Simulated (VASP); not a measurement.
```yaml
crystal:
  lattice:
    - [0.00000, 1.75630, 1.75630]
    - [1.75630, 0.00000, 1.75630]
    - [1.75630, 1.75630, 0.00000]
  atoms:
    - { symbol: Ni, position: [0.00000, 0.00000, 0.00000] }
```

Computed with PBE GGA, VASP's PBE PAW potentials (set 64) (plane waves; VASP 6.6.1). Settings: 400 eV cut-off, 16×16×16 Γ-centred mesh, first-order Methfessel-Paxton smearing of 0.10 eV, potentials Ni.

The run has a spin-polarised start.

What does the run give for the cell moment, energy per atom (σ→0), band gap (on the k-mesh) with the smallest direct gap where there is one?

```
Item                                                         Value
------------------------  ----------------------------------------
band gap (on the k-mesh)  none (metal, semimetal or under 0.01 eV)
cell moment                                                0.59 μB
energy per atom (σ→0)                               -5.472 eV/atom
```

Give the moment on each site (PAW-sphere projection).

```csv
site,moment (μB)
Ni1,0.60
```

The absolute energy has meaning only against runs of the same code, potentials and settings.

The structure comes from a computed database's Ni entry (Fm-3m); how it stands against other phases isn't given here. It was relaxed first. The start is the result of an earlier pass.
